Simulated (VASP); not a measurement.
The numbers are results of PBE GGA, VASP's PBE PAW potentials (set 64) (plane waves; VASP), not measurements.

The input files of a VASP run:

**INCAR**
```
! general
SYSTEM =InAs
PREC   =Accurate
ENCUT  =520   ! plane-wave cut-off (eV)
LREAL  =.FALSE.   ! projection in real space or not
LASPH  =.TRUE.
ICHARG =11

! electronic loop
EDIFF  =1E-6   ! SCF stop (eV)
NELM   =100
ALGO   =Normal
LMAXMIX=4   ! l cut-off of mixed one-centre charges

! smearing
ISMEAR =0
SIGMA  =0.05   ! width (eV)

! functional
GGA    =PE

! output
LWAVE  =.FALSE.
LCHARG =.FALSE.
```

### POSCAR
```
InAs
1
    0.0000000000     3.0945267078     3.0945267078
    3.0945267078     0.0000000000     3.0945267078
    3.0945267078     3.0945267078     0.0000000000
In As
1 1
Direct
  0.0000000000   0.0000000000   0.0000000000
  0.2500000000   0.2500000000   0.2500000000
```

File KPOINTS:
```
k-points along high-symmetry lines
15
Line-mode
Reciprocal
  0.000000   0.000000   0.000000 ! GAMMA
 -0.500000  -0.500000   0.000000 ! X

 -0.500000  -0.500000   0.000000 ! X
 -0.375000  -0.375000   0.250000 ! U

 -0.375000  -0.000000   0.375000 ! K
  0.000000   0.000000   0.000000 ! GAMMA

  0.000000   0.000000   0.000000 ! GAMMA
 -0.000000  -0.000000   0.500000 ! L

 -0.000000  -0.000000   0.500000 ! L
 -0.500000  -0.250000   0.250000 ! W

 -0.500000  -0.250000   0.250000 ! W
 -0.500000  -0.500000   0.000000 ! X
```

POTCAR, in this order: In_d As (PBE.64 set). Program: vasp_std. Read from the step before: CHGCAR.

The resulting files:

**OUTCAR**
```
 ion  position               nearest neighbor table
   1  0.000  0.000  0.000-   2 2.68   2 2.68   2 2.68   2 2.68
   2  0.250  0.250  0.250-   1 2.68   1 2.68   1 2.68   1 2.68
  LATTYP: Found a face centered cubic cell.
 ALAT       =     6.1890534156
 Subroutine PRICEL returns:
 Original cell was already a primitive cell.
 Subroutine GETGRP returns: Found 24 space group operations
The static configuration has the point symmetry T_d .
The dynamic configuration has the point symmetry T_d .
 Subroutine INISYM returns: Found 24 space group operations
   k-points           NKPTS =     90   k-points in BZ     NKDIM =     90   number of bands    NBANDS=     13
   number of dos      NEDOS =    301   number of ions     NIONS =      2
   total plane-waves  NPLWV =  46656
   dimension x,y,z NGX =    36 NGY =   36 NGZ =   36
   dimension x,y,z NGXF=    72 NGYF=   72 NGZF=   72
   ions per type =               1   1
   PREC   = accura    normal or accurate (medium, high low for compatibility)
   ISTART =      0    job   : 0-new  1-cont  2-samecut
   ICHARG =     11    charge: 1-file 2-atom 10-const
   ISPIN  =      1    spin polarized calculation?
   LNONCOLLINEAR =      F non collinear calculations
   LSORBIT =      F    spin-orbit coupling
   INIWAV =      1    electr: 0-lowe 1-rand  2-diag
   ENCUT  =  520.0 eV  38.22 Ry    6.18 a.u.   8.14  8.14  8.14*2*pi/ulx,y,z
   NELM   =    100;   NELMIN=  2; NELMDL= -5     # of ELM steps
   EDIFF  = 0.1E-05   stopping-criterion for ELM
   LREAL  =      F    real-space projection
   NLSPLINE    = F    spline interpolate recip. space projectors
   LMAXMIX     =    4 max onsite mixed and CHGCAR
   VOSKOWN=      0    Vosko Wilk Nusair interpolation
   EDIFFG = 0.1E-04   stopping-criterion for IOM
   NSW    =      0    number of steps for IOM
   NBLOCK =      1;   KBLOCK =      1    inner block; outer block
   IBRION =     -1    ionic relax: 0-MD 1-quasi-New 2-CG
   NFREE  =      0    steps in history (QN), initial steepest desc. (CG)
   ISIF   =      2    stress and relaxation
   ISYM   =      2    0-nonsym 1-usesym 2-fastsym
   TEIN   =    0.0    initial temperature
   TEBEG  =    0.0;   TEEND  =   0.0 temperature during run
   SMASS  =  -3.00    Nose mass-parameter (am)
   PSTRESS=    0.0 pullay stress
   NELECT =      18.0000    total number of electrons
   EFERMI =   0.00;   METHOD = LEGACY
   ISMEAR =     0;   SIGMA  =   0.05  broadening in eV -4-tet -1-fermi 0-gaus
   IALGO  =     38    algorithm
   LDIAG  =      T    sub-space diagonalisation (order eigenvalues)
   IMIX   =      4    mixing-type and parameters
     AMIX     =   0.40;   BMIX     =  1.00
     AMIX_MAG =   1.60;   BMIX_MAG =  1.00
     AMIN     =   0.10
   GGA     = PE    functional components
   VOSKOWN =     0    Vosko Wilk Nusair interpolation
   LHFCALC =     F    Hartree Fock is set to
   LHFONE  =     F    Hartree Fock one center treatment
   AEXX    =    0.0000 exact exchange contribution
   IVDW    =     0    specifies the selected vdW correction
   LEPSILON=     F    determine dielectric tensor
   LRPA    =     F    only Hartree local field effects (RPA)
  energy-cutoff  :      520.00
  volume of cell :       59.27
      direct lattice vectors                 reciprocal lattice vectors
     0.000000000  3.094526708  3.094526708    -0.161575597  0.161575597  0.161575597
     3.094526708  0.000000000  3.094526708     0.161575597 -0.161575597  0.161575597
     3.094526708  3.094526708  0.000000000     0.161575597  0.161575597 -0.161575597
 k-point     1 :   0.0000 0.0000 0.0000  plane waves:    1639
 k-point     2 :  -0.0357-0.0357 0.0000  plane waves:    1611
 k-point     3 :  -0.0714-0.0714 0.0000  plane waves:    1579
 k-point     4 :  -0.1071-0.1071 0.0000  plane waves:    1583
 k-point     5 :  -0.1429-0.1429 0.0000  plane waves:    1575
 k-point     6 :  -0.1786-0.1786 0.0000  plane waves:    1591
 k-point     7 :  -0.2143-0.2143 0.0000  plane waves:    1603
 k-point     8 :  -0.2500-0.2500 0.0000  plane waves:    1612
 k-point     9 :  -0.2857-0.2857 0.0000  plane waves:    1596
 k-point    10 :  -0.3214-0.3214 0.0000  plane waves:    1588
...
```

OSZICAR:
```
       N       E                     dE             d eps       ncg     rms          rms(c)
DAV:   1     0.113280688268E+03    0.11328E+03   -0.84493E+03  2340   0.145E+03
DAV:   2     0.206030877386E+01   -0.11122E+03   -0.10782E+03  2430   0.323E+02
DAV:   3    -0.631475939253E+01   -0.83751E+01   -0.81972E+01  3050   0.912E+01
DAV:   4    -0.654996973845E+01   -0.23521E+00   -0.23426E+00  2688   0.170E+01
DAV:   5    -0.656001971759E+01   -0.10050E-01   -0.10049E-01  3489   0.312E+00
DAV:   6    -0.656025629919E+01   -0.23658E-03   -0.23658E-03  2912   0.417E-01
DAV:   7    -0.656026362471E+01   -0.73255E-05   -0.73254E-05  3508   0.735E-02
DAV:   8    -0.656026369905E+01   -0.74343E-07   -0.74700E-07  1976   0.836E-03
   1 F= -.65602637E+01 E0= -.65586951E+01  d E =-.313715E-02
```

OUTCAR:
```
 val. band max:        3.8330051327   @ k =   0.0000   0.0000   0.0000

 cond. band min:       4.0450133888   @ k =   0.0000   0.0000   0.0357



 k-point     1 :       0.0000    0.0000    0.0000
  band No.  band energies     occupation
      1     -10.4362      2.00000
      2     -10.4362      2.00000
      3     -10.4362      2.00000
      4     -10.3370      2.00000
      5     -10.3370      2.00000
      6      -7.6012      2.00000
      7       3.2832      2.00000
      8       3.8330      1.46975
      9       3.8330      1.46975
     10       3.8330      1.46975
     11       7.7029      0.00000
     12       7.7029      0.00000
     13       7.7029      0.00000

 k-point     2 :      -0.0357   -0.0357    0.0000
  band No.  band energies     occupation
      1     -10.4383      2.00000
      2     -10.4354      2.00000
      3     -10.4354      2.00000
      4     -10.3372      2.00000
      5     -10.3367      2.00000
      6      -7.5855      2.00000
      7       2.9820      2.00000
      8       3.7871      1.94592
      9       3.7871      1.94592
     10       4.1352      0.00000
     11       7.6331      0.00000
     12       7.7671      0.00000
     13       7.7671      0.00000

 k-point     3 :      -0.0714   -0.0714    0.0000
  band No.  band energies     occupation
      1     -10.4445      2.00000
      2     -10.4331      2.00000
      3     -10.4331      2.00000
      4     -10.3380      2.00000
      5     -10.3360      2.00000
      6      -7.5387      2.00000
      7       2.5136      2.00000
      8       3.6590      2.00000
      9       3.6590      2.00000
     10       4.6039      0.00000
     11       7.4482      0.00000
     12       7.9498      0.00000
     13       7.9498      0.00000

 k-point     4 :      -0.1071   -0.1071    0.0000
  band No.  band energies     occupation
      1     -10.4542      2.00000
      2     -10.4294      2.00000
      3     -10.4294      2.00000
      4     -10.3394      2.00000
...
```

The density is held fixed in this step, so its total energy and stress have no physical meaning. The band edges printed in OUTCAR don't give a gap either: bands 8 to 10 meet at Γ, partly filled, so the gap is zero at this level. Real InAs is a semiconductor with a small direct gap, which PBE closes here. Unless said otherwise, spin-orbit coupling is left out, though it shifts the bands of the heavy elements here.

The compound is InAs in the zinc blende structure. It was relaxed first, which changed the volume by +7 %.
